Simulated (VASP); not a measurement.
Set up this calculation in VASP 6.6.1, as the native input.

```yaml
Task: single point
Functional: PBE
Potentials_or_basis: VASP PAW PBE potentials, release 64 (P, Bi_d)
Cutoff: 520 eV
k_mesh: 6 × 6 × 1
Occupations: gaussian, width 0.01 eV
Spin: no spin polarisation
Dipole_correction: yes
Further_INCAR_settings: ALGO = Fast; EDIFF = 1e-06; NBANDS = 17
```

The structure of BiP lies in POSCAR:

```
BiP
1.0
    3.8522689352      0.0000000000      0.0000000000
   -1.9261344676      3.3361627601      0.0000000000
    0.0000000000      0.0000000000     26.5856606470
P Bi
1 1
Direct
    0.3333333333      0.6666666667      0.3184277723
    0.6666666667      0.3333333333      0.3734049629
```

The cell was built by a generator and needn't be a form met in nature.

These files were run (other wordings do the same):

INCAR

```
SYSTEM = BiP
PREC = Accurate
ENCUT = 520
EDIFF = 1E-6
ISMEAR = 0
SIGMA = 0.01
LREAL = .False.
LASPH = .True.
NELM = 100
ALGO = Fast
ISIF = 2
LWAVE = .False.
LCHARG = .True.
LDIPOL = .True.
IDIPOL = 3
DIPOL = 0.5 0.5 0.346
GGA = PE
LELF = .True.
LVHAR = .True.
LVACPOTAV = .True.
NBANDS = 17
```

KPOINTS

```
Automatic mesh
0
Gamma
  6 6 1
  0 0 0
```

Potentials or basis: VASP PAW PBE potentials, release 64 (P, Bi_d).

Launch:

```sh
$ cat potpaw_PBE.64/P/POTCAR potpaw_PBE.64/Bi_d/POTCAR > POTCAR
$ mpirun -np 1 vasp_std > vasp.out
```

It gave:

- Largest force: 0.223 eV/Å
- Band gap on the k mesh: 1.51 eV, direct
- Ionisation potential of the upper face: 4.48 eV

Caveat: spin-orbit coupling is left out, which as a rule narrows the gap of such compounds by several tenths of an eV.

It took 100 s on 1 thread of Intel(R) Xeon(R) Platinum 8259CL CPU @ 2.50GHz (Skylake/Cascade Lake), with other jobs on the host, peak memory 0.43 GiB.
